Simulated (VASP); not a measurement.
# ZrCo2P17 in VASP: notebook

ZrCo2P17 is run at these levels: PBE; tasks: single point.

Everything below comes from runs of VASP 6.6.1. Logs are shortened: lines on timing, memory, paths and dates and some standing lists are left out, and cuts for length are marked.

## (1) The cell of the first run

The cell holds a disordered packing, 20 atoms: a = 6.232 Å, b = 6.585 Å, c = 6.512 Å, α = 91.32°, β = 92.46°, γ = 90.74°.

## (2) Single point, PBE

INCAR reads:

```
  PREC = Accurate
  ENCUT = 520
  EDIFF = 1E-7
  ISMEAR = -1
  SIGMA = 0.0913
  LREAL = Auto
  LASPH = True
  NELM = 100
  ALGO = Normal
  ISIF = 2
  LWAVE = False
  LCHARG = False
  GGA = PE
  NBANDS = 74
  ISYM = 0
```

KPOINTS reads:

```
Automatic mesh
0
Gamma
  1 1 1
  0.25 0.25 0.25
```

POSCAR reads:

```
ZrCo2P17
1.0
    6.2302900000     -0.0420620000     -0.1372180000
   -0.0420620000      6.5845580000     -0.0758190000
   -0.1372180000     -0.0758190000      6.5099230000
P Co Zr
17 2 1
Direct
    0.1091526642      0.8515790355      0.0574970827
    0.3721725403      0.0707918733      0.1121733914
    0.5451150914      0.6276036313      0.7042941802
    0.1985133109      0.8396734560      0.5841372934
    0.6931381408      0.9154174111      0.5443261099
    0.8174087774      0.1127063432      0.2820481102
    0.6558572214      0.3906395521      0.4345101035
    0.4013614728      0.8283094847      0.3482343210
    0.6363351830      0.8160935830     -0.0325380130
    0.5751105878      0.2115839561      0.9122717133
    0.2062587167      0.3273052182      0.2680006143
    0.4635103094      0.5459664335      0.1451282276
    0.4464473923      0.1637872259      0.6072490876
    0.9106627565      0.0106542031      0.8234337201
    0.9485497754      0.4546800780      0.6822095272
    0.9539819436      0.6449348649      0.4035615799
    0.1819215487      0.3043306437      0.8798426581
    0.2134192062      0.6335151547      0.8344140848
    1.0684054754      0.1666381655      0.5594296279
    0.8472510371      0.4698370433      0.0433425507
```

Potentials or basis: VASP PAW PBE potentials, release 64 (P, Co, Zr_sv).

Command:

```console
cat potpaw_PBE.64/P/POTCAR potpaw_PBE.64/Co/POTCAR potpaw_PBE.64/Zr_sv/POTCAR > POTCAR
mpirun -np 1 vasp_std > vasp.out
```

OUTCAR:

```text
PREC = Accurate
   ENCUT = 520
   EDIFF = 1E-7
   ISMEAR = -1
   LREAL = Auto
   LASPH = True
   NELM = 100
   ISIF = 2
   GGA = PE
   ISYM = 0

 ion  position               nearest neighbor table
   1  0.109  0.852  0.057-  18 2.15   2 2.18  14 2.21   8 2.58  16 2.86   6 2.93  20 2.98
   2  0.372  0.071  0.112-  10 2.08   1 2.18  11 2.24   8 2.25  17 2.46   9 2.56   6 2.95
   3  0.545  0.628  0.704-   9 2.14  18 2.27   5 2.38   7 2.45   4 2.69  15 2.78   8 2.81  20 3.05

   4  0.199  0.840  0.584-   8 2.03  18 2.14  16 2.25  19 2.32  13 2.62  14 2.67   3 2.69
   5  0.693  0.915  0.544-   8 2.24  14 2.29  13 2.30   6 2.32   3 2.38  16 2.60  19 2.84   9 2.88

   6  0.817  0.113  0.282-   5 2.32   7 2.32  19 2.36  11 2.80  20 2.86  10 2.88   1 2.93   2 2.95

   7  0.656  0.391  0.435-  13 2.31   6 2.32  15 2.41  12 2.44   3 2.45  16 2.50  20 2.91
   8  0.401  0.828  0.348-   4 2.03   5 2.24   2 2.25  12 2.30   1 2.58  13 2.75   3 2.81   9 2.93

   9  0.636  0.816  0.967-   3 2.14  14 2.36  12 2.41   2 2.56  10 2.67  20 2.69   5 2.88   8 2.93
                            18 2.97
  10  0.575  0.212  0.912-   2 2.08  13 2.12  20 2.50  17 2.53  14 2.57   9 2.67  12 2.76   6 2.88

  11  0.206  0.327  0.268-   2 2.24  12 2.32  19 2.38  17 2.53  16 2.78   6 2.80  20 2.80  13 2.85

  12  0.464  0.546  0.145-   8 2.30  11 2.32   9 2.41   7 2.44  20 2.56  18 2.58  10 2.76  17 2.85

  13  0.446  0.164  0.607-  10 2.12   5 2.30   7 2.31  19 2.36   4 2.62  17 2.63   8 2.75  11 2.85

  14  0.911  0.011  0.823-   1 2.21  19 2.28   5 2.29   9 2.36  17 2.56  10 2.57   4 2.67  20 3.35

  15  0.949  0.455  0.682-  17 2.16  19 2.19  18 2.20  16 2.23   7 2.41  20 2.46   3 2.78
  16  0.954  0.645  0.404-  15 2.23   4 2.25   7 2.50   5 2.60  20 2.64  11 2.78   1 2.86
  17  0.182  0.304  0.880-  15 2.16  18 2.20  19 2.33   2 2.46  11 2.53  10 2.53  14 2.56  20 2.62
                            13 2.63  12 2.85
  18  0.213  0.634  0.834-   4 2.14   1 2.15  17 2.20  15 2.20   3 2.27  12 2.58  20 2.91   9 2.97

  19  0.068  0.167  0.559-  15 2.19  14 2.28   4 2.32  17 2.33   6 2.36  13 2.36  11 2.38   5 2.84

  20  0.847  0.470  0.043-  15 2.46  10 2.50  12 2.56  17 2.62  16 2.64   9 2.69  11 2.80   6 2.86
                             7 2.91  18 2.91   1 2.98   3 3.05  14 3.35

IMPORTANT INFORMATION: All symmetrisations will be switched off!
NOSYMM: (Re-)initialisation of all symmetry stuff for point group C_1.

----------------------------------------------------------------------------------------

                                     Primitive cell

  volume of cell :     266.8890

  direct lattice vectors                    reciprocal lattice vectors
     6.230290000 -0.042062000 -0.137218000     0.160588186  0.001064953  0.003397326
    -0.042062000  6.584558000 -0.075819000     0.001064953  0.151897914  0.001791554
    -0.137218000 -0.075819000  6.509923000     0.003397326  0.001791554  0.153704123

  length of vectors
     6.231942833  6.585128836  6.511810406     0.160627648  0.151912212  0.153752103

  position of ions in fractional coordinates (direct lattice)
     0.109152664  0.851579036  0.057497083
     0.372172540  0.070791873  0.112173391
     0.545115091  0.627603631  0.704294180
     0.198513311  0.839673456  0.584137293
     0.693138141  0.915417411  0.544326110
     0.817408777  0.112706343  0.282048110
     0.655857221  0.390639552  0.434510104
     0.401361473  0.828309485  0.348234321
     0.636335183  0.816093583  0.967461987
     0.575110588  0.211583956  0.912271713
     0.206258717  0.327305218  0.268000614
     0.463510309  0.545966433  0.145128228
     0.446447392  0.163787226  0.607249088
     0.910662757  0.010654203  0.823433720
     0.948549775  0.454680078  0.682209527
     0.953981944  0.644934865  0.403561580
     0.181921549  0.304330644  0.879842658
     0.213419206  0.633515155  0.834414085
     0.068405475  0.166638165  0.559429628
     0.847251037  0.469837043  0.043342551

  ion indices of the primitive-cell ions
   primitive index   ion index
                 1           1
                 2           2
                 3           3
                 4           4
                 5           5
                 6           6
                 7           7
                 8           8
                 9           9
                10          10
                11          11
                12          12
                13          13
                14          14
                15          15
                16          16
                17          17
                18          18
                19          19
                20          20

----------------------------------------------------------------------------------------

 KPOINTS: Automatic mesh

Automatic generation of k-mesh.
 Grid dimensions read from file:
 generate k-points for:    1    1    1

 Generating k-lattice:

  Cartesian coordinates                     Fractional coordinates (reciprocal lattice)
     0.160588186  0.001064953  0.003397326     1.000000000  0.000000000  0.000000000
     0.001064953  0.151897914  0.001791554     0.000000000  1.000000000  0.000000000
     0.003397326  0.001791554  0.153704123    -0.000000000 -0.000000000  1.000000000

  Length of vectors
     0.160627648  0.151912212  0.153752103

  Shift w.r.t. Gamma in fractional coordinates (k-lattice)
     0.250000000  0.250000000  0.250000000

 Subroutine IBZKPT returns following result:
 ===========================================

 Found      1 irreducible k-points:

 Following reciprocal coordinates:
            Coordinates               Weight
  0.250000  0.250000  0.250000      2.000000
   k-points           NKPTS =      1   k-points in BZ     NKDIM =      1   number of bands    NBANDS=     74
   number of dos      NEDOS =    301   number of ions     NIONS =     20
   total plane-waves  NPLWV = 115200
   dimension x,y,z NGX =    48 NGY =   50 NGZ =   48
   dimension x,y,z NGXF=    96 NGYF=  100 NGZF=   96
   ions per type =              17   2   1
   NGX,Y,Z   is equivalent  to a cutoff of  12.80, 12.62, 12.25 a.u.
   NGXF,Y,Z  is equivalent  to a cutoff of  25.61, 25.25, 24.51 a.u.
 SYSTEM =  unknown system
   PREC   = accura    normal or accurate (medium, high low for compatibility)
   ISTART =      0    job   : 0-new  1-cont  2-samecut
   ICHARG =      2    charge: 1-file 2-atom 10-const
   ISPIN  =      1    spin polarized calculation?
   LNONCOLLINEAR =      F non collinear calculations
   LSORBIT =      F    spin-orbit coupling
   LASPH  =      T    aspherical Exc in radial PAW
   ENCUT  =  520.0 eV  38.22 Ry    6.18 a.u.  11.59 12.24 12.11*2*pi/ulx,y,z
   NELM   =    100;   NELMIN=  2; NELMDL= -5     # of ELM steps
   EDIFF  = 0.1E-06   stopping-criterion for ELM
   LREAL  =      T    real-space projection
   EDIFFG = 0.1E-05   stopping-criterion for IOM
   NSW    =      0    number of steps for IOM
   IBRION =     -1    ionic relax: 0-MD 1-quasi-New 2-CG
   NFREE  =      0    steps in history (QN), initial steepest desc. (CG)
   ISIF   =      2    stress and relaxation
   ISYM   =      0    0-nonsym 1-usesym 2-fastsym
   POTIM  = 0.5000    time-step for ionic-motion
   TEBEG  =    0.0;   TEEND  =   0.0 temperature during run
   PSTRESS=    0.0 pullay stress
   NELECT =     115.0000    total number of electrons
   NUPDOWN=      -1.0000    fix difference up-down
   EMIN   =  10.00;   EMAX   =-10.00  energy-range for DOS
   EFERMI =   0.00;   METHOD = LEGACY
   ISMEAR =    -1;   SIGMA  =   0.09  broadening in eV -4-tet -1-fermi 0-gaus
   EFERMI_NEDOS =   21; number of points for ismear=-14 and -15
   IALGO  =     38    algorithm
   IMIX   =      4    mixing-type and parameters
     AMIX     =   0.40;   BMIX     =  1.00
     AMIX_MAG =   1.60;   BMIX_MAG =  1.00
  volume/ion in A,a.u.               =      13.34        90.05
  Fermi-wavevector in a.u.,A,eV,Ry     =   1.236509  2.336663 20.802684  1.528954
  Thomas-Fermi vector in A             =   2.371114
   LORBIT       =      0    0 simple, 1 ext, 2 COOP (PROOUT), +10 PAW based schemes
   GGA     = PE    functional components
   LHFCALC =     F    Hartree Fock is set to
   AEXX    =    0.0000 exact exchange contribution
   IVDW    =     0    specifies the selected vdW correction
   LEPSILON=     F    determine dielectric tensor
   LRPA    =     F    only Hartree local field effects (RPA)
 non-spin polarized calculation
  energy-cutoff  :      520.00
  volume of cell :      266.89
 maximum number of plane-waves:      7180
 NGX is ok and might be reduce to    48
   NGX = 23   NGY = 25   NGZ = 25

 number of electron     114.9999999 magnetization

 Free energy of the ion-electron system (eV)
  ---------------------------------------------------
  ext. energy  EPLUGINS =         0.00000000
  ---------------------------------------------------
  free energy    TOTEN  =      -110.15909599 eV

  energy without entropy =     -109.96231950  energy(sigma->0) =     -110.06070775

 E-fermi :  10.8565     XC(G=0): -11.8131

 val. band max:       10.8353327491   @ k =   0.2500   0.2500   0.2500
 cond. band min:      11.2384628854   @ k =   0.2500   0.2500   0.2500
 fundamental gap:      0.4031301363
 Fermi energy:        10.8565482909

 k-point     1 :       0.2500    0.2500    0.2500
  band No.  band energies     occupation
      1     -37.7477      2.00000
      2     -16.0625      2.00000
      3     -15.9988      2.00000
      4     -15.9213      2.00000
      5      -5.8162      2.00000
      6      -4.6955      2.00000
      7      -4.2071      2.00000
      8      -3.5441      2.00000
      9      -2.7767      2.00000
     10      -2.3548      2.00000
     11      -2.1455      2.00000
     12      -1.2433      2.00000
     13      -0.9062      2.00000
     14      -0.6361      2.00000
     15       0.0191      2.00000
     16       0.2983      2.00000
     17       0.6609      2.00000
     18       0.9864      2.00000
     19       1.5315      2.00000
     20       2.2230      2.00000
     21       2.6342      2.00000
     22       3.1708      2.00000
     23       3.6694      2.00000
     24       4.0306      2.00000
     25       4.3087      2.00000
     26       4.7496      2.00000
     27       4.8433      2.00000
     28       5.1236      2.00000
     29       5.3266      2.00000
     30       5.5844      2.00000
     31       5.7773      2.00000
     32       5.9493      2.00000
     33       6.1738      2.00000
     34       6.3706      2.00000
     35       6.4734      2.00000
     36       6.5436      2.00000
     37       6.9813      2.00000
     38       7.1733      2.00000
     39       7.3155      2.00000
     40       7.4264      2.00000
     41       7.7548      2.00000
     42       7.8967      2.00000
     43       8.1842      2.00000
     44       8.4270      2.00000
     45       8.5027      2.00000
     46       8.7915      2.00000
     47       8.8922      2.00000
     48       9.1584      2.00000
     49       9.2210      2.00000
     50       9.3106      2.00000
     51       9.5885      2.00000
     52       9.6785      2.00000
     53       9.7875      1.99998
     54      10.0838      1.99958
     55      10.3262      1.99402
     56      10.4548      1.97576
     57      10.6019      1.88413
     58      10.8353      1.11567
     59      11.2385      0.03004
     60      11.6054      0.00055
     61      11.6749      0.00026
     62      11.9120      0.00002
     63      12.1918      0.00000
     64      12.5174      0.00000
     65      12.8223      0.00000
     66      12.9277      0.00000
     67      13.0685      0.00000
     68      13.4110      0.00000
     69      13.5076      0.00000
 [bands above 69 left out]

------------------------ aborting loop because EDIFF is reached ----------------------------------------

  FORCE on cell =-STRESS in cart. coord.  units (eV):
  Direction    XX          YY          ZZ          XY          YZ          ZX
  --------------------------------------------------------------------------------------
  -------------------------------------------------------------------------------------
  Total       28.5220842     26.4900282     41.8533630      4.4968976     -6.4649113      2.0625629
  in kB      171.2226438    159.0238862    251.2524475     26.9955971    -38.8098991     12.3818960
  external PRESSURE =     193.8329925 kB  Pullay stress =       0.0000000 kB

 VOLUME and BASIS-vectors are now :
 -----------------------------------------------------------------------------
  energy-cutoff  :      520.00
  volume of cell :      266.89
      direct lattice vectors                 reciprocal lattice vectors
     6.230290000 -0.042062000 -0.137218000     0.160588186  0.001064953  0.003397326
    -0.042062000  6.584558000 -0.075819000     0.001064953  0.151897914  0.001791554
    -0.137218000 -0.075819000  6.509923000     0.003397326  0.001791554  0.153704123

 POSITION                                       TOTAL-FORCE (eV/Angst)
 -----------------------------------------------------------------------------------
      0.63634      5.59832      0.29476        -0.327176     -0.142313     -0.171883
      2.30037      0.44197      0.67380        -0.121375     -1.984399      1.448718
      3.27319      4.05616      4.46252        -0.491799     -0.209052      0.910996
      1.12132      5.47624      3.71179        -1.913031      0.066092      0.993741
      4.20526      5.95719      3.37900         0.165327     -1.048861     -0.811601
      5.04925      0.68636      1.71540         0.358523      0.742841      0.303035
      4.01013      2.51166      2.70901        -0.379713     -0.584013     -0.435657
      2.41797      5.41077      2.14910         1.642996     -1.066767     -2.376629
      3.79747      5.27350      6.14891         0.428019     -0.703864      1.173327
      3.44903      1.29983      5.84386         1.134038      1.060499     -1.986828
      1.23451      2.12617      1.69155        -1.265667      0.281188      0.508249
      2.84493      3.56445      0.83978        -1.004977      0.946565      0.437970
      2.69128      1.01365      3.87947        -0.289793     -0.156693     -0.006900
      5.56025     -0.03058      5.23472        -0.685801      0.871106     -0.103824
      5.79700      2.90225      4.27650        -0.356547      0.696223     -2.160344
      5.86108      4.17589      2.44735        -0.173070      0.359326      0.253138
      0.99989      1.92952      5.67967         0.141768      0.141621      0.224819
      1.18852      4.09918      5.35465         0.976202      0.738685      0.630730
      0.34241      1.05195      3.61982         1.551378     -0.719644     -0.198561
      5.25291      3.05475      0.13028         0.610697      0.711459      1.367506
 -----------------------------------------------------------------------------------
    total drift:                                0.010268     -0.001509      0.009017

  FREE ENERGIE OF THE ION-ELECTRON SYSTEM (eV)
  ---------------------------------------------------
  free  energy   TOTEN  =      -110.1590959935 eV

  energy  without entropy=     -109.9623195024  energy(sigma->0) =     -110.06070775
```

It took 43 s on 1 thread of Intel Xeon 6975P-C (Granite Rapids), shared host; peak memory 0.33 GiB.

Results:

| Property | Result |
| --- | --- |
| Free energy | -110.1591 eV |
| Pressure | 19.4 GPa |
| Largest force | 3.080 eV/Å |
| Band gap on the k mesh | zero (an odd number of electrons rules out a gap without spin polarisation) |

Forces in eV/Å, atoms in the order of the input:
```
P   -0.327 -0.142 -0.172
P   -0.121 -1.984  1.449
P   -0.492 -0.209  0.911
P   -1.913  0.066  0.994
P    0.165 -1.049 -0.812
P    0.359  0.743  0.303
P   -0.380 -0.584 -0.436
P    1.643 -1.067 -2.377
P    0.428 -0.704  1.173
P    1.134  1.060 -1.987
P   -1.266  0.281  0.508
P   -1.005  0.947  0.438
P   -0.290 -0.157 -0.007
P   -0.686  0.871 -0.104
P   -0.357  0.696 -2.160
P   -0.173  0.359  0.253
P    0.142  0.142  0.225
Co   0.976  0.739  0.631
Co   1.551 -0.720 -0.199
Zr   0.611  0.711  1.368
```

Caveat: the k points lie up to 1.01 Å⁻¹ apart, too coarse for converged energies and pressures of a metal; the atoms stand as in a frame of molecular dynamics; the run has no spin polarisation.

(Part 1 of 2 ends here.)
